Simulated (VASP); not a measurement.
GaBPN (an interface model): electrostatic potential with PBE

Crystal: GaBPN (an interface model).

```
CELL_PARAMETERS angstrom
3.20471 0.00000 0.00000
0.00000 4.53214 0.00000
0.00000 0.00000 25.76687
ATOMIC_POSITIONS crystal
B 0.00000 0.04698 0.99670
B 0.50000 0.54594 0.06605
B 0.00000 0.04479 0.12572
B 0.50000 0.54529 0.18975
B 0.00000 0.04528 0.25082
B 0.50000 0.54477 0.31485
B 0.00000 0.04591 0.37452
B 0.50000 0.54697 0.44386
P 0.00000 0.29631 0.06263
P 0.50000 0.79773 0.00505
P 0.00000 0.29516 0.18846
P 0.50000 0.79516 0.12764
P 0.00000 0.29515 0.31293
P 0.50000 0.79515 0.25211
P 0.00000 0.29773 0.43551
P 0.50000 0.79627 0.37794
Ga 0.00000 0.95989 0.50254
Ga 0.50000 0.45323 0.56260
Ga 0.00000 0.95308 0.62717
Ga 0.50000 0.45331 0.68848
Ga 0.00000 0.95330 0.75206
Ga 0.50000 0.45306 0.81337
Ga 0.00000 0.95319 0.87796
Ga 0.50000 0.45989 0.93802
N 0.00000 0.20328 0.56535
N 0.50000 0.70502 0.49847
N 0.00000 0.20273 0.68955
N 0.50000 0.70226 0.62557
N 0.00000 0.20223 0.81498
N 0.50000 0.70272 0.75100
N 0.00000 0.20499 0.94208
N 0.50000 0.70322 0.87520
```

```yaml
Program: VASP 6.6.1
Task: electrostatic potential
Functional: PBE
Potentials_or_basis: VASP PAW PBE potentials, release 64 (B, P, Ga_d, N)
Cutoff: 520 eV
k_mesh: 7 × 5 × 1
Occupations: gaussian, width 0.05 eV
Spin: no spin polarisation
Further_INCAR_settings: ALGO = Normal; EDIFF = 1e-07
```

| Property | Result |
| --- | --- |
| Pressure | 1.6 GPa |
| Largest force | 0.014 eV/Å |
| Band gap on the k mesh | 0.69 eV, direct |

Forces on the atoms (eV/Å):
```
B    0.000  0.004 -0.001
B    0.000 -0.004  0.000
B    0.000  0.013 -0.002
B    0.000  0.010  0.000
B    0.000  0.010 -0.002
B    0.000  0.013  0.000
B    0.000 -0.005 -0.001
B    0.000  0.005  0.000
P    0.000 -0.003 -0.006
P    0.000 -0.011 -0.005
P    0.000  0.000 -0.007
P    0.000 -0.002 -0.001
P    0.000 -0.002  0.001
P    0.000  0.001  0.008
P    0.000 -0.012  0.008
P    0.000  0.000  0.007
Ga   0.000  0.006  0.001
Ga   0.000 -0.005 -0.001
Ga   0.000  0.004  0.009
Ga   0.000  0.000  0.004
Ga   0.000  0.001 -0.002
Ga   0.000  0.003 -0.008
Ga   0.000 -0.004  0.001
Ga   0.000  0.005 -0.005
N    0.000 -0.002 -0.006
N    0.000 -0.010  0.006
N    0.000 -0.008 -0.003
N    0.000  0.006 -0.007
N    0.000  0.006  0.006
N    0.000 -0.008  0.003
N    0.000 -0.009 -0.004
N    0.000 -0.001  0.008
```

Stress tensor (GPa, compression positive):
```
2.24 0.00 0.00
0.00 2.43 0.00
0.00 0.00 0.04
```

Levels at points of the mesh, in eV from the valence-band top:
| k point | band 101 | band 102 | band 103 | band 104 | band 105 | band 106 | band 107 | band 108 |
| --- | --- | --- | --- | --- | --- | --- | --- | --- |
| (0.00, 0.00, 0.00) | -0.37 | -0.14 | -0.11 | 0.00 | 0.69 | 1.56 | 1.65 | 1.87 |

Wall time 3.1 min on 8 MPI ranks on Intel(R) Xeon(R) Platinum 8488C (Sapphire Rapids), with other jobs on the host, peak memory 0.65 GiB a rank.
